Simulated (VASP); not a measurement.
A convergence study with VASP on CsCl (CsCl type): a few settings are varied, all else stays as given below, so the limit is that of these other settings. The cell's lengths are 1 % over those of the tabulated start and one atom is moved, so it is off equilibrium.

```
CELL_PARAMETERS angstrom
      4.16120     0.00000     0.00000
      0.00000     4.16120     0.00000
      0.00000     0.00000     4.16120
ATOMIC_POSITIONS crystal
  Cs 0.00000 0.00000 0.00000
  Cl 0.51456 0.50000 0.50000
```

The numbers are results of PBE GGA, VASP's PBE PAW potentials (set 64) (plane waves; VASP), not measurements. The last row used: 900 eV cut-off, 5×5×5 Γ-centred mesh, Gaussian smearing of 0.050 eV, potentials Cs_sv Cl_h.

Unless said otherwise, spin-orbit coupling is left out, though it shifts the bands of the heavy elements here. Gaps are read on the run's mesh, which can miss a band edge. Energies of different potentials or hybrids have different zeros.

```
setting                         E (eV/atom)  pressure (GPa)  gap on the mesh (eV)  plane waves
------------------------------  -----------  --------------  --------------------  -----------
ENCUT = 300, POTCAR Cs_sv Cl        -3.2677             [?]                   [?]          867
ENCUT = 400, POTCAR Cs_sv Cl        -3.2677            0.54                 5.135         1357
ENCUT = 520, POTCAR Cs_sv Cl            [?]            0.54                 5.137         1951
ENCUT = 700, POTCAR Cs_sv Cl        -3.2679            0.58                 5.137         3048
ENCUT = 900, POTCAR Cs_sv Cl        -3.2677            0.57                 5.137         4429
ENCUT = 300, POTCAR Cs_sv Cl_h      -3.2751           -0.89                 5.120          867
ENCUT = 400, POTCAR Cs_sv Cl_h      -3.2679            0.19                 5.137         1357
ENCUT = 520, POTCAR Cs_sv Cl_h      -3.2683            0.53                 5.136         1951
ENCUT = 700, POTCAR Cs_sv Cl_h      -3.2684            0.57                 5.136         3048
ENCUT = 900, POTCAR Cs_sv Cl_h      -3.2683            0.57                 5.137         4429
```

Problem. Complete the blanks.

Solution. 
- ENCUT = 300, POTCAR Cs_sv Cl, pressure (GPa): 0.39
- ENCUT = 300, POTCAR Cs_sv Cl, gap on the mesh (eV): 5.134
- ENCUT = 520, POTCAR Cs_sv Cl, E (eV/atom): -3.2678

Left out are rungs that failed or repeat a setting and relaxations that didn't move; long series are thinned to 24 rows.

The compound is CsCl in the CsCl type structure. The cell was not relaxed at this level, it is distorted from the ideal structure.
